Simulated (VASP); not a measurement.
OSZICAR of a VASP run on AlN (wurtzite):

**OSZICAR**
```
       N       E                     dE             d eps       ncg     rms          rms(c)
DAV:   1     0.496840414866E+02    0.49684E+02   -0.85301E+03  1872   0.139E+03
DAV:   2    -0.424337710049E+02   -0.92118E+02   -0.83879E+02  2688   0.258E+02
DAV:   3    -0.470767465164E+02   -0.46430E+01   -0.46219E+01  2460   0.628E+01
DAV:   4    -0.471188388228E+02   -0.42092E-01   -0.42075E-01  2196   0.677E+00
DAV:   5    -0.471194497524E+02   -0.61093E-03   -0.61091E-03  2388   0.827E-01    0.126E+01
DAV:   6    -0.390117490101E+02    0.81077E+01   -0.14501E+01  2280   0.303E+01    0.564E+00
DAV:   7    -0.379235833454E+02    0.10882E+01   -0.68999E-01  1956   0.888E+00    0.310E+00
DAV:   8    -0.401141325896E+02   -0.21905E+01   -0.15407E+00  2336   0.118E+01    0.230E+00
DAV:   9    -0.382390391657E+02    0.18751E+01   -0.98294E-01  1872   0.107E+01    0.454E-01
DAV:  10    -0.381849100047E+02    0.54129E-01   -0.68916E-02  1988   0.331E+00    0.479E-01
DAV:  11    -0.382385994917E+02   -0.53689E-01   -0.52156E-03  2040   0.973E-01    0.391E-01
DAV:  12    -0.384112115651E+02   -0.17261E+00   -0.47923E-02  1872   0.275E+00    0.213E-01
DAV:  13    -0.384485301708E+02   -0.37319E-01   -0.15384E-02  2152   0.154E+00    0.171E-01
DAV:  14    -0.384493029905E+02   -0.77282E-03   -0.72748E-04  2068   0.357E-01    0.118E-01
DAV:  15    -0.384505206923E+02   -0.12177E-02   -0.74091E-04  1952   0.387E-01    0.483E-02
DAV:  16    -0.384505290817E+02   -0.83895E-05   -0.13976E-04  2052   0.174E-01    0.282E-02
DAV:  17    -0.384505880306E+02   -0.58949E-04   -0.19351E-05  2168   0.707E-02    0.162E-02
DAV:  18    -0.384505945116E+02   -0.64811E-05   -0.11152E-05  1916   0.537E-02    0.157E-02
DAV:  19    -0.384506003074E+02   -0.57958E-05   -0.34729E-06  1948   0.283E-02    0.444E-03
DAV:  20    -0.384506010631E+02   -0.75575E-06   -0.10113E-06  2168   0.155E-02    0.129E-03
DAV:  21    -0.384506013297E+02   -0.26656E-06   -0.13670E-07  1332   0.373E-03    0.203E-03
DAV:  22    -0.384506013288E+02    0.85038E-09   -0.30073E-08  1008   0.264E-03
   1 F= -.38450601E+02 E0= -.38450601E+02  d E =-.289700E-16
```

Which electronic solver shows in the log?

It is blocked Davidson (ALGO = Normal, or the opening steps of other solvers). The INCAR had ALGO = Normal.

Can the final energy be trusted as converged?

The run converged. It stopped with EDIFF = 1E-7, NELM = 100 (r2SCAN meta-GGA, plane waves, VASP's PBE PAW potentials (set 64)).

The compound is AlN in the wurtzite structure. This cell was strained or had an atom moved on purpose.
